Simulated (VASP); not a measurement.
# BaTiO3: input slips in a band-gap run and what they do, part 2 of 3

Aim: see how common mistakes in a band-structure run show up, on BaTiO3. The starting structure is a measured crystal structure from the Crystallography Open Database. Cell and atoms stay as given unless a step says otherwise.

VASP 6.6.1.

Results so far: reference 1.652 eV.

### 3. Bands with a wide metal-type smearing

Level of this step: LDA, spin-polarised from an antiferromagnetic start; plane waves and PAW (Ba_sv, Ti_sv, O) (VASP).

A slip made on purpose: a wide metal-type smearing. Against step 2 the input has ISMEAR = 1 and SIGMA = 1 (also changed: NELM).

INCAR reads:

```
SYSTEM = BaTiO3
PREC = Accurate
ENCUT = 460
EDIFF = 1E-06
NELM = 60
ISMEAR = 1
SIGMA = 1
LREAL = .FALSE.
ALGO = Normal
GGA = CA
NBANDS = 69
ISPIN = 2
MAGMOM = 0 0 1 -1 0 0 0 0 0 0
LASPH = .TRUE.
LMAXMIX = 4
LORBIT = 11
LWAVE = .FALSE.
LCHARG = .FALSE.
KPAR = 16
```

POSCAR reads:

```
BaTiO3
1.0
    4.0060000000      0.0000000000      0.0000000000
    0.0000000000      4.0060000000      0.0000000000
    0.0000000000      0.0000000000      8.0120000000
Ba Ti O
2 2 6
Direct
    0.5000000000      0.5000000000      0.2500000000
    0.5000000000      0.5000000000      0.7500000000
    0.0000000000      0.0000000000      0.0000000000
    0.0000000000      0.0000000000      0.5000000000
    0.0000000000      0.0000000000      0.2500000000
    0.0000000000      0.0000000000      0.7500000000
    0.0000000000      0.5000000000      0.0000000000
    0.0000000000      0.5000000000      0.5000000000
    0.5000000000      0.0000000000      0.0000000000
    0.5000000000      0.0000000000      0.5000000000
```

KPOINTS reads:

```
Automatic mesh
0
Gamma
6 6 4
0 0 0
```

KPOINTS_OPT reads:

```
Line mode
8
Line-mode
Reciprocal
  0.00000000   0.00000000   0.00000000 GAMMA
  0.00000000   0.50000000   0.00000000 X

  0.00000000   0.50000000   0.00000000 X
  0.50000000   0.50000000   0.00000000 M

  0.50000000   0.50000000   0.00000000 M
  0.00000000   0.00000000   0.00000000 GAMMA

  0.00000000   0.00000000   0.00000000 GAMMA
  0.00000000   0.00000000   0.50000000 Z

  0.00000000   0.00000000   0.50000000 Z
  0.00000000   0.50000000   0.50000000 R

  0.00000000   0.50000000   0.50000000 R
  0.50000000   0.50000000   0.50000000 A

  0.50000000   0.50000000   0.50000000 A
  0.00000000   0.00000000   0.50000000 Z

  0.00000000   0.50000000   0.00000000 X
  0.00000000   0.50000000   0.50000000 R

  0.50000000   0.50000000   0.00000000 M
  0.50000000   0.50000000   0.50000000 A
```

The projector-augmented-wave data sets are Ba_sv, Ti_sv and O (LDA family, release 64).

The run is started by

```console
$ mpirun -np 16 vasp_std
```

The program printed:

```text
[banner, memory and clock lines left out]
running   16 mpi-ranks, on    1 nodes
[...]
[... a notice as in an earlier step ...]

 LDA part: xc-table for (Slater(with rela. corr.)+CA(PZ))
 , standard interpolation
 POSCAR, INCAR and KPOINTS ok, starting setup
[...]
entering main loop
       N       E                     dE             d eps       ncg     rms          rms(c)
DAV:   1     0.806698027488E+03    0.80670E+03   -0.34242E+04  8280   0.114E+03
DAV:   2    -0.194426665091E+01   -0.80864E+03   -0.73516E+03  8741   0.342E+02
DAV:   3    -0.102196514324E+03   -0.10025E+03   -0.97761E+02 10215   0.126E+02
DAV:   4    -0.108736074142E+03   -0.65396E+01   -0.64958E+01 12048   0.267E+01
[...]
DAV:  14    -0.879555055601E+02    0.84656E-05   -0.76034E-05 11026   0.713E-02    0.179E-02
DAV:  15    -0.879555035222E+02    0.20379E-05   -0.11616E-05 10556   0.211E-02    0.652E-03
DAV:  16    -0.879555033944E+02    0.12782E-06   -0.13967E-06  8262   0.841E-03
   1 F= -.87955503E+02 E0= -.88144249E+02  d E =0.566236E+00  mag=     0.0000
 Start KPOINTS_OPT (optional k-point list driver)
k-point batch [1-30\72]
       N       E                     dE             ncg
DAV:   1     0.133059727143E+04   -0.37223E+05     8280
DAV:   2    -0.213063461083E+05   -0.22637E+05     8696
DAV:   3    -0.242605356527E+05   -0.29542E+04    10820
DAV:   4    -0.244230237212E+05   -0.16249E+03    11616
[...]
DAV:   8    -0.244301385763E+05   -0.11310E-03     9573
DAV:   9    -0.244301385807E+05   -0.44173E-05     6915
DAV:  10    -0.244301385810E+05   -0.28901E-06     6221
[...]
k-point batch [61-72\72]
       N       E                     dE             ncg
DAV:   1     0.359076683493E+05   -0.28350E+05     3312
DAV:   2     0.266934522058E+05   -0.92142E+04     3464
DAV:   3     0.254810126734E+05   -0.12124E+04     4468
DAV:   4     0.254156666708E+05   -0.65346E+02     4640
DAV:   5     0.254133753839E+05   -0.22913E+01     4470
DAV:   6     0.254133360533E+05   -0.39331E-01     4563
DAV:   7     0.254133356424E+05   -0.41087E-03     4478
DAV:   8     0.254133356352E+05   -0.71542E-05     3985
DAV:   9     0.254133356352E+05   -0.88712E-07     2689
```

Wall time 91 s (16 MPI ranks of Intel Xeon Platinum 8259CL at 2.50GHz (Skylake/Cascade Lake), shared host); peak memory 11 GiB; 24 min of CPU time.

OUTCAR, selected parts (step 3):

```text
  Total       -6.6919584     -6.6919584     -6.6951523      0.0000000      0.0000000      0.0000000
  in kB      -83.3875057    -83.3875057    -83.4273048      0.0000000      0.0000000      0.0000000
  external PRESSURE =     -83.4007721 kB  Pullay stress =       0.0000000 kB

 POSITION                                       TOTAL-FORCE (eV/Angst)
 -----------------------------------------------------------------------------------
      2.00300      2.00300      2.00300        -0.000000     -0.000000     -0.000000
      2.00300      2.00300      6.00900         0.000000      0.000000      0.000000
      0.00000      0.00000      0.00000         0.000000      0.000000      0.000000
      0.00000      0.00000      4.00600         0.000000      0.000000     -0.000000
      0.00000      0.00000      2.00300        -0.000000     -0.000000      0.000000
      0.00000      0.00000      6.00900        -0.000000     -0.000000     -0.000000
      0.00000      2.00300      0.00000        -0.000000     -0.000000      0.000000
      0.00000      2.00300      4.00600        -0.000000     -0.000000      0.000000
      2.00300      0.00000      0.00000         0.000000     -0.000000      0.000000
      2.00300      0.00000      4.00600         0.000000     -0.000000     -0.000000
 -----------------------------------------------------------------------------------
    total drift:                               -0.000000     -0.000000     -0.000000

  FREE ENERGIE OF THE ION-ELECTRON SYSTEM (eV)
  ---------------------------------------------------
  free  energy   TOTEN  =       -87.9555033944 eV

  energy  without entropy=      -88.5217395911  energy(sigma->0) =      -88.14424879

[... 3 parts as in an earlier step ...]

[... 1 further part left out ...]
[key lines of the parts left out:]
E-fermi :   3.7917
```

With a wide metal-type smearing the gap is 1.647 eV, -0.006 eV from the reference.

### 4. Bands with a hybrid's name typed into the meta-GGA tag

A slip made on purpose: a hybrid's name typed into the meta-GGA tag. Against step 2 the input has METAGGA = HSE06 and no GGA (also changed: NELM).

INCAR, as its differences from that of step 3:

```diff
@@ -5,7 +5,6 @@
 NELM = 60
-ISMEAR = 1
-SIGMA = 1
+ISMEAR = 0
+SIGMA = 0.03
 LREAL = .FALSE.
 ALGO = Normal
-GGA = CA
 NBANDS = 69
@@ -19 +18,2 @@
 KPAR = 16
+METAGGA = HSE06
```

POSCAR is that of step 3.

KPOINTS is that of step 3.

KPOINTS_OPT is that of step 3.

The run is started by

```console
$ mpirun -np 16 vasp_std
```

The program printed:

```text
[banner, memory and clock lines left out]
running   16 mpi-ranks, on    1 nodes
[...]
|                                                                             |
|           W    W    AA    RRRRR   N    N  II  N    N   GGGG   !!!           |
|           W    W   A  A   R    R  NN   N  II  NN   N  G    G  !!!           |
|           W    W  A    A  R    R  N N  N  II  N N  N  G       !!!           |
|           W WW W  AAAAAA  RRRRR   N  N N  II  N  N N  G  GGG   !            |
|           WW  WW  A    A  R   R   N   NN  II  N   NN  G    G                |
|           W    W  A    A  R    R  N    N  II  N    N   GGGG   !!!           |
|                                                                             |
|     For optimal performance we recommend to set                             |
|       NCORE = 2 up to number-of-cores-per-socket                            |
|     NCORE specifies how many cores store one orbital (NPAR=cpu/NCORE).      |
|     This setting can greatly improve the performance of VASP for DFT.       |
[...]
|     calculations (for HF NCORE is supported but not extensively tested      |
|     yet).                                                                   |
|                                                                             |

|                                                                             |
|     EEEEEEE  RRRRRR   RRRRRR   OOOOOOO  RRRRRR      ###     ###     ###     |
|     E        R     R  R     R  O     O  R     R     ###     ###     ###     |
|     E        R     R  R     R  O     O  R     R     ###     ###     ###     |
|     EEEEE    RRRRRR   RRRRRR   O     O  RRRRRR       #       #       #      |
|     E        R   R    R   R    O     O  R   R                               |
|     E        R    R   R    R   O     O  R    R      ###     ###     ###     |
|     EEEEEEE  R     R  R     R  OOOOOOO  R     R     ###     ###     ###     |
|                                                                             |
|     Error: One of the selected functionals does not exist.                  |
|                                                                             |
|       ---->  I REFUSE TO CONTINUE WITH THIS SICK JOB ... BYE!!! <----       |
|                                                                             |

1
1
1
1
1
1
1
1
1
1
1
1
1
1
1
1
```

Elapsed: 7.6 s, on 16 MPI ranks.

VASP stopped with this message: “Error: One of the selected functionals does not exist”.

### 5. Bands with no empty bands

A slip made on purpose: no empty bands. Against step 2 the input has NBANDS = 40 and no band path (also changed: NELM).

INCAR, as its differences from that of step 4:

```diff
@@ -9,3 +9,4 @@
 ALGO = Normal
-NBANDS = 69
+GGA = CA
+NBANDS = 40
 ISPIN = 2
@@ -18,2 +19 @@
 KPAR = 16
-METAGGA = HSE06
```

POSCAR is that of step 4.

KPOINTS is that of step 4.

The run is started by

```console
$ mpirun -np 16 vasp_std
```

The program printed:

```text
[... set-up lines as in an earlier step ...]
 entering main loop
       N       E                     dE             d eps       ncg     rms          rms(c)
DAV:   1     0.102650420834E+04    0.10265E+04   -0.38436E+04  4800   0.196E+03
DAV:   2     0.615792376578E+02   -0.96492E+03   -0.96492E+03  5944   0.579E+02
DAV:   3    -0.985501810815E+02   -0.16013E+03   -0.16013E+03  7048   0.206E+02
DAV:   4    -0.108844978975E+03   -0.10295E+02   -0.10295E+02  6480   0.511E+01
[...]
DAV:  13    -0.882138297391E+02   -0.13237E-04   -0.49363E-04  6504   0.121E-01    0.176E-02
DAV:  14    -0.882138308483E+02   -0.11092E-05   -0.27171E-05  6888   0.300E-02    0.127E-02
DAV:  15    -0.882138306584E+02    0.18987E-06   -0.31519E-06  4088   0.124E-02
 -----------------------------------------------------------------------------
|                                                                             |
|           W    W    AA    RRRRR   N    N  II  N    N   GGGG   !!!           |
|           W    W   A  A   R    R  NN   N  II  NN   N  G    G  !!!           |
|           W    W  A    A  R    R  N N  N  II  N N  N  G       !!!           |
|           W WW W  AAAAAA  RRRRR   N  N N  II  N  N N  G  GGG   !            |
|           WW  WW  A    A  R   R   N   NN  II  N   NN  G    G                |
|           W    W  A    A  R    R  N    N  II  N    N   GGGG   !!!           |
|                                                                             |
|     Your highest band is occupied at some k-points! Unless you are          |
|     performing a calculation for an insulator or semiconductor, without     |
|     unoccupied bands, you have included TOO FEW BANDS!! Please increase     |
|     the parameter NBANDS in file INCAR to ensure that the highest band      |
|     is unoccupied at all k-points. It is always recommended to include      |
|     a few unoccupied bands to accelerate the convergence of                 |
|     molecular-dynamics runs (even for insulators or semiconductors),        |
|     since the presence of unoccupied bands improves wavefunction            |
|     prediction and helps to suppress 'band-crossings'.                      |
|                                                                             |
 -----------------------------------------------------------------------------

   1 F= -.88213831E+02 E0= -.88213831E+02  d E =-.381679E-19  mag=     0.0000
```

It took 25 s on 16 MPI ranks; peak memory 5.7 GiB.

Parts of OUTCAR (step 5):

```text
  Total       -6.4870493     -6.4870493     -6.4895358      0.0000000      0.0000000      0.0000000
  in kB      -80.8341636    -80.8341636    -80.8651473      0.0000000      0.0000000      0.0000000
  external PRESSURE =     -80.8444915 kB  Pullay stress =       0.0000000 kB

 POSITION                                       TOTAL-FORCE (eV/Angst)
 -----------------------------------------------------------------------------------
      2.00300      2.00300      2.00300        -0.000000     -0.000000      0.000000
      2.00300      2.00300      6.00900        -0.000000     -0.000000     -0.000000
      0.00000      0.00000      0.00000        -0.000000     -0.000000     -0.000000
      0.00000      0.00000      4.00600        -0.000000     -0.000000      0.000000
      0.00000      0.00000      2.00300        -0.000000     -0.000000     -0.000000
      0.00000      0.00000      6.00900        -0.000000     -0.000000     -0.000000
      0.00000      2.00300      0.00000         0.000000     -0.000000     -0.000000
      0.00000      2.00300      4.00600         0.000000     -0.000000     -0.000000
      2.00300      0.00000      0.00000        -0.000000      0.000000     -0.000000
      2.00300      0.00000      4.00600        -0.000000      0.000000      0.000000
 -----------------------------------------------------------------------------------
    total drift:                               -0.000000     -0.000000     -0.000000

  FREE ENERGIE OF THE ION-ELECTRON SYSTEM (eV)
  ---------------------------------------------------
  free  energy   TOTEN  =       -88.2138306584 eV

  energy  without entropy=      -88.2138306584  energy(sigma->0) =      -88.21383066

 magnetization (x)
# of ion       s       p       d       tot
------------------------------------------
    1        0.000   0.000   0.000   0.000
    2        0.000   0.000   0.000   0.000
    3        0.000   0.000   0.000   0.000
    4       -0.000  -0.000  -0.000  -0.000
    5        0.000   0.000   0.000   0.000
    6        0.000   0.000   0.000   0.000
    7       -0.000  -0.000   0.000  -0.000
    8        0.000   0.000   0.000   0.000
    9       -0.000  -0.000   0.000  -0.000
   10        0.000   0.000   0.000   0.000
--------------------------------------------------
tot          0.000   0.000   0.000   0.000

[... 1 part as in an earlier step ...]

[... 2 further parts left out ...]
[key lines of the parts left out:]
E-fermi :   3.6828
```

The run converges, yet it holds no empty band, so no gap can be read from it.

### 6. Bands with a cutoff far too low

A slip made on purpose: a cutoff far too low. Against step 2 the input has ENCUT = 180 (also changed: NELM).

INCAR, as its differences from that of step 5:

```diff
@@ -2,3 +2,3 @@
 PREC = Accurate
-ENCUT = 460
+ENCUT = 180
 EDIFF = 1E-06
@@ -10,3 +10,3 @@
 GGA = CA
-NBANDS = 40
+NBANDS = 69
 ISPIN = 2
```

POSCAR is that of step 5.

KPOINTS is that of step 5.

KPOINTS_OPT is that of step 4.

The run is started by

```console
$ mpirun -np 16 vasp_std
```

The program printed:

```text
[... set-up lines as in an earlier step ...]
 entering main loop
       N       E                     dE             d eps       ncg     rms          rms(c)
DAV:   1     0.401567394524E+03    0.40157E+03   -0.19542E+04  8492   0.584E+02
DAV:   2    -0.640706305588E+02   -0.46564E+03   -0.43875E+03  9241   0.219E+02
DAV:   3    -0.105272288791E+03   -0.41202E+02   -0.40711E+02 11592   0.650E+01
DAV:   4    -0.106551187758E+03   -0.12789E+01   -0.12752E+01 11227   0.974E+00
[...]
DAV:  13    -0.919941587412E+02    0.74119E-05   -0.24969E-05 10335   0.257E-02    0.131E-02
DAV:  14    -0.919941557415E+02    0.29996E-05   -0.28021E-06  9021   0.951E-03    0.569E-03
DAV:  15    -0.919941553943E+02    0.34727E-06   -0.64390E-07  6482   0.354E-03
   1 F= -.91994155E+02 E0= -.91994155E+02  d E =-.158968E-21  mag=    -0.0000
 Start KPOINTS_OPT (optional k-point list driver)
k-point batch [1-30\72]
       N       E                     dE             ncg
DAV:   1    -0.101488239504E+05   -0.34319E+05     8564
DAV:   2    -0.238509104709E+05   -0.13702E+05     9214
DAV:   3    -0.251311532827E+05   -0.12802E+04    11391
DAV:   4    -0.251709476586E+05   -0.39794E+02    11224
DAV:   5    -0.251719476685E+05   -0.10000E+01    10102
DAV:   6    -0.251719715121E+05   -0.23844E-01    10372
DAV:   7    -0.251719721762E+05   -0.66409E-03     9537
DAV:   8    -0.251719721986E+05   -0.22419E-04     7476
DAV:   9    -0.251719721996E+05   -0.97998E-06     6305
[...]
k-point batch [61-72\72]
       N       E                     dE             ncg
DAV:   1     0.180493514779E+05   -0.22144E+05     3365
DAV:   2     0.123942727136E+05   -0.56551E+04     3700
DAV:   3     0.118715559441E+05   -0.52272E+03     4545
DAV:   4     0.118557783250E+05   -0.15778E+02     4448
DAV:   5     0.118553818997E+05   -0.39643E+00     4174
DAV:   6     0.118553754685E+05   -0.64312E-02     4168
DAV:   7     0.118553752487E+05   -0.21978E-03     3958
DAV:   8     0.118553752405E+05   -0.81926E-05     3102
DAV:   9     0.118553752401E+05   -0.41294E-06     2561
```

It took 21 s on 16 MPI ranks; peak memory 4.5 GiB.

OUTCAR, selected parts (step 6):

```text
  Total     -164.9630727   -164.9630727   -164.8518013      0.0000000      0.0000000      0.0000000
  in kB    -2055.5805006  -2055.5805006  -2054.1939641      0.0000000      0.0000000      0.0000000
  external PRESSURE =   -2055.1183218 kB  Pullay stress =       0.0000000 kB

 POSITION                                       TOTAL-FORCE (eV/Angst)
 -----------------------------------------------------------------------------------
      2.00300      2.00300      2.00300         0.000000      0.000000      0.000000
      2.00300      2.00300      6.00900         0.000000      0.000000      0.000000
      0.00000      0.00000      0.00000         0.000000     -0.000000      0.000000
      0.00000      0.00000      4.00600         0.000000     -0.000000      0.000000
      0.00000      0.00000      2.00300         0.000000     -0.000000      0.000000
      0.00000      0.00000      6.00900         0.000000     -0.000000      0.000000
      0.00000      2.00300      0.00000         0.000000     -0.000000     -0.000000
      0.00000      2.00300      4.00600         0.000000     -0.000000      0.000000
      2.00300      0.00000      0.00000        -0.000000      0.000000     -0.000000
      2.00300      0.00000      4.00600        -0.000000      0.000000      0.000000
 -----------------------------------------------------------------------------------
    total drift:                                0.000000      0.000000      0.000000

  FREE ENERGIE OF THE ION-ELECTRON SYSTEM (eV)
  ---------------------------------------------------
  free  energy   TOTEN  =       -91.9941553943 eV

  energy  without entropy=      -91.9941553943  energy(sigma->0) =      -91.99415539

 magnetization (x)
# of ion       s       p       d       tot
------------------------------------------
    1        0.000   0.000   0.000   0.000
    2        0.000   0.000   0.000   0.000
    3       -0.000  -0.000  -0.000  -0.000
    4        0.000   0.000   0.000   0.000
    5        0.000   0.000   0.000   0.000
    6        0.000   0.000   0.000   0.000
    7       -0.000  -0.000   0.000  -0.000
    8        0.000   0.000   0.000   0.000
    9       -0.000  -0.000   0.000  -0.000
   10        0.000   0.000   0.000   0.000
--------------------------------------------------
tot          0.000   0.000   0.000   0.000

[... 1 part as in an earlier step ...]

[... 2 further parts left out ...]
[key lines of the parts left out:]
E-fermi :   4.0454
```

With a cutoff far too low the gap is 1.378 eV, -0.275 eV from the reference.

[end of part 2 of 3]

[Lines on the potential files, build, host, timing and source positions are cut from VASP's logs without a mark.]

[Logs are printed without paths, hosts, clocks, repeated set-up lines and the standing remarks that a program may print on its own settings, such as how far it seeks lower states.]

[Hosts, paths, dates, database ids (printed as entryN), source tags and the programs' standing remarks are cut or masked in the printed files.]
